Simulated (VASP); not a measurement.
Output of a VASP run:

### OSZICAR
```
       N       E                     dE             d eps       ncg     rms          rms(c)
DAV:   1     0.325330061224E+03    0.32533E+03   -0.22821E+04  1860   0.171E+03
DAV:   2    -0.821775811858E+01   -0.33355E+03   -0.32535E+03  1937   0.368E+02
DAV:   3    -0.429753336145E+02   -0.34758E+02   -0.33918E+02  2233   0.118E+02
DAV:   4    -0.440492701300E+02   -0.10739E+01   -0.10705E+01  2253   0.212E+01
DAV:   5    -0.440752579207E+02   -0.25988E-01   -0.25978E-01  2346   0.330E+00    0.137E+01
DAV:   6    -0.424435749792E+02    0.16317E+01   -0.49256E+00  2576   0.638E+01    0.932E+00
DAV:   7    -0.423294164762E+02    0.11416E+00   -0.38061E+00  2070   0.139E+01    0.434E+00
DAV:   8    -0.423010457431E+02    0.28371E-01   -0.10104E-01  2576   0.208E+00    0.165E+00
DAV:   9    -0.422914971692E+02    0.95486E-02   -0.37615E-02  2477   0.270E+00    0.210E-01
DAV:  10    -0.422909404979E+02    0.55667E-03   -0.40521E-03  2920   0.941E-01    0.173E-01
DAV:  11    -0.422909529209E+02   -0.12423E-04   -0.67715E-04  2238   0.157E-01    0.646E-02
DAV:  12    -0.422909483875E+02    0.45334E-05   -0.47842E-05  2643   0.547E-02    0.321E-02
DAV:  13    -0.422909506256E+02   -0.22380E-05   -0.78677E-05  2958   0.885E-02    0.171E-02
DAV:  14    -0.422909459803E+02    0.46453E-05   -0.25863E-05  2645   0.662E-02    0.112E-02
DAV:  15    -0.422909460046E+02   -0.24321E-07   -0.18947E-06  1602   0.728E-03
   1 F= -.37926892E+02 E0= -.37926892E+02  d E =-.379269E+02
       N       E                     dE             d eps       ncg     rms          rms(c)
DAV:   1    -0.422904147086E+02    0.53127E-03   -0.47013E-02  1860   0.102E+00    0.146E-01
DAV:   2    -0.422906208100E+02   -0.20610E-03   -0.36819E-03  2600   0.481E-01    0.689E-02
DAV:   3    -0.422905866466E+02    0.34163E-04   -0.14513E-04  2381   0.124E-01    0.399E-02
DAV:   4    -0.422905768071E+02    0.98394E-05   -0.54922E-05  2426   0.498E-02    0.161E-02
DAV:   5    -0.422905766409E+02    0.16625E-06   -0.77087E-06  2153   0.180E-02
   2 F= -.37928016E+02 E0= -.37928016E+02  d E =-.112371E-02
       N       E                     dE             d eps       ncg     rms          rms(c)
DAV:   1    -0.422900211527E+02    0.55565E-03   -0.87549E-03  1874   0.441E-01    0.641E-02
DAV:   2    -0.422900609514E+02   -0.39799E-04   -0.69111E-04  2608   0.206E-01    0.300E-02
DAV:   3    -0.422900548772E+02    0.60742E-05   -0.27013E-05  2387   0.539E-02    0.172E-02
DAV:   4    -0.422900530700E+02    0.18072E-05   -0.96581E-06  2386   0.214E-02    0.691E-03
DAV:   5    -0.422900530217E+02    0.48330E-07   -0.12831E-06  1414   0.762E-03
   3 F= -.37928138E+02 E0= -.37928138E+02  d E =-.124575E-02
```

OUTCAR:
```
------------------------ aborting loop because EDIFF is reached ----------------------------------------
  FORCE on cell =-STRESS in cart. coord.  units (eV):
  Direction    XX          YY          ZZ          XY          YZ          ZX
  --------------------------------------------------------------------------------------
  Total        4.3196722      4.3196722      4.3926164      0.0000000      0.0000000      0.0000000
  in kB       49.5157739     49.5157739     50.3519223      0.0000000      0.0000000      0.0000000
  external PRESSURE =      -0.2055100 kB  Pullay stress =      50.0000000 kB
  volume of cell :      139.77
      direct lattice vectors                 reciprocal lattice vectors
    -2.614953598  2.614953598  5.110105159     0.000000000  0.191207982  0.097845345
     2.614953598 -2.614953598  5.110105159     0.191207982  0.000000000  0.097845345
     2.614953598  2.614953598 -5.110105159     0.191207982  0.191207982  0.000000000
 POSITION                                       TOTAL-FORCE (eV/Angst)
 -----------------------------------------------------------------------------------
      0.00000      0.00000      0.00000         0.000000     -0.000000     -0.000000
      0.00000      2.61495      2.55505        -0.000000      0.000000      0.000000
      0.00000      0.00000      5.11011         0.000000     -0.000000      0.000000
      2.61495      0.00000      2.55505         0.000000      0.000000      0.000000
      1.24379      1.30748      6.38763         0.000365      0.000000     -0.000000
      1.30748     -1.24379      3.83258         0.000000     -0.000365      0.000000
      1.37117      1.30748      1.27753        -0.000365      0.000000      0.000000
      1.30748      3.85874     -1.27753         0.000000      0.000365     -0.000000
 -----------------------------------------------------------------------------------
    total drift:                                0.000001      0.000001      0.000002
  FREE ENERGIE OF THE ION-ELECTRON SYSTEM (eV)
  ---------------------------------------------------
  free  energy   TOTEN  =       -42.2900530217 eV

  energy  without entropy=      -42.2900530217  energy(sigma->0) =      -42.29005302
  enthalpy is  TOTEN    =       -37.9281377625 eV   P V=        4.3619152592

 reached required accuracy - stopping structural energy minimisation
```
(Selected blocks of OUTCAR.)

**POSCAR**
```
ZnSiP2
1
   -2.6157502417     2.6157502417     5.1094970584
    2.6157502417    -2.6157502417     5.1094970584
    2.6157502417     2.6157502417    -5.1094970584
Zn Si P
2 2 4
Direct
  0.0000000000   0.0000000000   0.0000000000
  0.7500000000   0.2500000000   0.5000000000
  0.5000000000   0.5000000000   0.0000000000
  0.2500000000   0.7500000000   0.5000000000
  0.8750000000   0.8615867909   0.4865867909
  0.1384132091   0.6250000000   0.0134132091
  0.3750000000   0.3884132091   0.5134132091
  0.6115867909   0.1250000000   0.9865867909
```

Question: Reconstruct the remaining input files.

Answer: This is not unique; one that fits is the input of the run itself, LDA (Ceperley-Alder, Perdew-Zunger), plane waves, VASP's LDA PAW potentials (set 64).

**INCAR**
```
SYSTEM = ZnSiP2
PREC = Accurate
ENCUT = 500
EDIFF = 1E-6
NELM = 100
ALGO = Normal
LREAL = .FALSE.
LASPH = .TRUE.
ISMEAR = 0
SIGMA = 0.05
LMAXMIX = 4
LWAVE = .FALSE.
LCHARG = .FALSE.
IBRION = 2
ISIF = 3
NSW = 40
EDIFFG = -0.02
PSTRESS = 50
```

KPOINTS:
```
Regular mesh
0
G
6 6 6
0 0 0
```

POTCAR, in this order: Zn Si P (LDA.64 set). Program: vasp_std.

The compound is ZnSiP2 in the chalcopyrite structure. This run relaxes it under an external pressure of 5 GPa. Symmetry was kept, so distortions that lower it aren't found.
